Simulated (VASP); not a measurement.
**Ti (space group Im-3m): computed properties**

These are r2SCAN meta-GGA, VASP's PBE PAW potentials (set 64) (plane waves; VASP 6.6.1) values and carry that method's errors.

```yaml
space_group: Im-3m (229)
cell: a = b = c = 3.2514 Å, α = β = γ = 90.00°
volume_per_atom: 17.19 Å^3/atom
band gap (over mesh and band path): none (metal, semimetal or under 0.01 eV)
band_gap_with_spin_orbit_coupling: none (metallic)
density: 4.62 g/cm³
```

```
CELL_PARAMETERS angstrom
     -1.62572     1.62572     1.62572
      1.62572    -1.62572     1.62572
      1.62572     1.62572    -1.62572
ATOMIC_POSITIONS crystal
  Ti 0.00000 0.00000 0.00000
```

The structure comes from a computed database's Ti entry (Im-3m); its cell was then relaxed with the bcc symmetry kept. Bcc titanium is the high-temperature phase, and these are static values without thermal motion.
